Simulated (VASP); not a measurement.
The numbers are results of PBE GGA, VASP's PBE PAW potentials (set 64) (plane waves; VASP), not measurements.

A VASP calculation is set up with these files.

File KPOINTS:
```
Automatic mesh
0
Gamma
8 8 8
0 0 0
```

**INCAR**
```
SYSTEM = Li
PREC = Normal
ENCUT = 500
EDIFF = 1E-8
NELM = 100
ALGO = Normal
LREAL = .FALSE.
LASPH = .TRUE.
ISMEAR = -1
SIGMA = 0.1
GGA = PE
LWAVE = .TRUE.
LCHARG = .FALSE.
```

**POSCAR**
```
Li
1
   -1.7214160000     1.7214160000     1.7214160000
    1.7214160000    -1.7214160000     1.7214160000
    1.7214160000     1.7214160000    -1.7214160000
Li
1
Direct
  0.0000000000   0.0000000000   0.0000000000
```

POTCAR, in this order: Li_sv_GW (PBE.64 set). Program: vasp_std.

The resulting files:

**OUTCAR**
```
 ion  position               nearest neighbor table
   1  0.000  0.000  0.000-
  LATTYP: Found a body centered cubic cell.
 ALAT       =     3.4428320000
 Subroutine PRICEL returns:
 Original cell was already a primitive cell.
 Subroutine GETGRP returns: Found 48 space group operations
The static configuration has the point symmetry O_h .
The dynamic configuration has the point symmetry O_h .
 Subroutine INISYM returns: Found 48 space group operations
 Subroutine IBZKPT returns following result:
 Found     29 irreducible k-points:

 Following reciprocal coordinates:
            Coordinates               Weight
  0.000000  0.000000  0.000000      1.000000
  0.125000  0.000000  0.000000     12.000000
  0.250000  0.000000  0.000000     12.000000
  0.375000  0.000000  0.000000     12.000000
  0.500000  0.000000  0.000000      6.000000
  0.125000  0.125000  0.000000     24.000000
  0.250000  0.125000  0.000000     48.000000
  0.375000  0.125000 -0.000000     48.000000
  0.250000  0.250000  0.000000     24.000000
  0.375000  0.250000 -0.000000     24.000000
  0.125000  0.125000  0.125000      8.000000
  0.250000  0.125000  0.125000     24.000000
  0.375000  0.125000  0.125000     12.000000
 -0.125000  0.125000  0.125000      6.000000
  0.250000  0.250000  0.125000     24.000000
 -0.250000  0.250000  0.125000     24.000000
 -0.375000  0.375000  0.125000     24.000000
 -0.250000  0.375000  0.125000     24.000000
  0.500000  0.500000  0.125000     12.000000
 -0.375000  0.500000  0.125000     48.000000
 -0.375000 -0.375000  0.125000      8.000000
  0.250000  0.250000  0.250000      2.000000
 -0.250000  0.250000  0.250000      6.000000
 -0.375000  0.375000  0.250000     24.000000
  0.500000  0.500000  0.250000     12.000000
...
```

**OSZICAR**
```
       N       E                     dE             d eps       ncg     rms          rms(c)
DAV:   1    -0.521709035909E+00   -0.52171E+00   -0.66607E+02   290   0.298E+02
DAV:   2    -0.367225659729E+01   -0.31505E+01   -0.31282E+01   375   0.813E+01
DAV:   3    -0.369110750701E+01   -0.18851E-01   -0.18814E-01   365   0.534E+00
DAV:   4    -0.369121078384E+01   -0.10328E-03   -0.10327E-03   350   0.386E-01
DAV:   5    -0.369121210266E+01   -0.13188E-05   -0.13188E-05   375   0.345E-02    0.110E+01
DAV:   6    -0.368908054648E+01    0.21316E-02   -0.36007E-04   300   0.494E-01    0.658E+00
DAV:   7    -0.368793647683E+01    0.11441E-02   -0.74566E-04   315   0.671E-01    0.221E-02
DAV:   8    -0.368791637632E+01    0.20101E-04   -0.14710E-05   375   0.734E-02    0.117E-02
DAV:   9    -0.368791128941E+01    0.50869E-05   -0.63765E-06   300   0.478E-02    0.307E-03
DAV:  10    -0.368791125216E+01    0.37255E-07   -0.34364E-07   335   0.151E-02    0.154E-03
DAV:  11    -0.368791129446E+01   -0.42299E-07   -0.14707E-09   180   0.604E-04    0.687E-04
DAV:  12    -0.368791129048E+01    0.39761E-08   -0.31433E-10   145   0.447E-04
   1 F= -.36879113E+01 E0= -.36771250E+01  d E =-.215726E-01
```

OUTCAR:
```
------------------------ aborting loop because EDIFF is reached ----------------------------------------
  FORCE on cell =-STRESS in cart. coord.  units (eV):
  Direction    XX          YY          ZZ          XY          YZ          ZX
  --------------------------------------------------------------------------------------
  Total       -0.1456916     -0.1456916     -0.1456916     -0.0000000     -0.0000000      0.0000000
  in kB      -11.4400441    -11.4400441    -11.4400441     -0.0000000     -0.0000000      0.0000000
  external PRESSURE =     -11.4400441 kB  Pullay stress =       0.0000000 kB
  volume of cell :       20.40
      direct lattice vectors                 reciprocal lattice vectors
    -1.721416000  1.721416000  1.721416000     0.000000000  0.290458553  0.290458553
     1.721416000 -1.721416000  1.721416000     0.290458553  0.000000000  0.290458553
     1.721416000  1.721416000 -1.721416000     0.290458553  0.290458553  0.000000000
 POSITION                                       TOTAL-FORCE (eV/Angst)
 -----------------------------------------------------------------------------------
      0.00000      0.00000      0.00000         0.000000      0.000000      0.000000
 -----------------------------------------------------------------------------------
    total drift:                                0.000000     -0.000000     -0.000000
  FREE ENERGIE OF THE ION-ELECTRON SYSTEM (eV)
  ---------------------------------------------------
  free  energy   TOTEN  =        -3.6879112905 eV

  energy  without entropy=       -3.6663387089  energy(sigma->0) =       -3.67712500
```
(Selected blocks of OUTCAR.)

File OUTCAR:
```
 val. band max:        0.1330191983   @ k =   0.2500   0.2500   0.0000

 cond. band min:       0.2601308609   @ k =   0.3750   0.1250  -0.0000


 Fermi energy:         0.1846798291

 k-point     1 :       0.0000    0.0000    0.0000
  band No.  band energies     occupation
      1     -46.3581      2.00000
      2      -3.3960      2.00000
      3      14.7001      0.00000
      4      14.7002      0.00000
      5      14.7003      0.00000

 k-point     2 :       0.1250    0.0000    0.0000
  band No.  band energies     occupation
      1     -46.3548      2.00000
      2      -3.1004      2.00000
      3      12.7442      0.00000
      4      13.5262      0.00000
      5      14.2059      0.00000

 k-point     3 :       0.2500    0.0000    0.0000
  band No.  band energies     occupation
      1     -46.3483      2.00000
      2      -2.2145      2.00000
      3       8.8185      0.00000
      4      11.9100      0.00000
      5      13.1355      0.00000

 k-point     4 :       0.3750    0.0000    0.0000
  band No.  band energies     occupation
      1     -46.3413      2.00000
      2      -0.7892      1.99988
      3       5.3066      0.00000
      4      10.8438      0.00000
      5      12.2652      0.00000

 k-point     5 :       0.5000    0.0000    0.0000
  band No.  band energies     occupation
      1     -46.3380      2.00000
      2       0.4136      0.18397
      3       3.3884      0.00000
      4      10.4798      0.00000
      5      11.9499      0.00000

 k-point     6 :       0.1250    0.1250    0.0000
  band No.  band energies     occupation
      1     -46.3505      2.00000
      2      -2.5080      2.00000
      3      10.6523      0.00000
      4      11.2105      0.00000
      5      12.8543      0.00000

 k-point     7 :       0.2500    0.1250    0.0000
  band No.  band energies     occupation
      1     -46.3430      2.00000
      2      -1.3294      2.00000
      3       7.0269      0.00000
...
```

The compound is Li in the bcc structure. This cell is one point of a volume scan, at 0.96 of the reference volume. The k-mesh is coarse (spacing up to 0.32 per Å, 2π included), so the numbers may not be converged in it. The printed pressure is also not corrected for the Pulay stress of the finite cutoff, so it does not show reliably whether the cell is above or below its equilibrium volume. Li is a metal: the valence band maximum printed below the conduction band minimum is an artefact of the few k-points sampled, not a band gap, and levels near the Fermi energy are partly occupied.
